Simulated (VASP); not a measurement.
A cell of Ni3Si (L1_2) near equilibrium:

```
CELL_PARAMETERS angstrom
      3.50357     0.00000     0.00000
      0.00000     3.50357     0.00000
      0.00000     0.00000     3.50357
ATOMIC_POSITIONS crystal
  Si 0.00000 0.00000 0.00000
  Ni 0.00000 0.50000 0.50000
  Ni 0.50000 0.00000 0.50000
  Ni 0.50000 0.50000 0.00000
```

Computed with PBE GGA, VASP's PBE PAW potentials (set 64) (plane waves; VASP).

```tsv
run	ΔE (meV/atom)	σxx	σyy	σzz	largest shear component, with its sign (GPa)	largest force (eV/Å)
as it is	0.0	0.47	0.47	0.47	0.00	0.000
after one change	63.2	3.21	3.21	3.43	0.00	2.552
```
Stress is in GPa, positive when the cell is compressed.

### Question
Name the change that produced these shifts.
A) atom 3 (Ni) moved by 0.100 Å along y
B) atom 4 (Ni) moved by 0.200 Å along z
C) atom 4 (Ni) moved by 0.025 Å along y
D) uniaxial strain of +3.0 % along y

### Answer
B, atom 4 (Ni) moved by 0.200 Å along z

The compound is Ni3Si in the L1_2 structure. The run is not spin-polarised, so no magnetic state was tried.
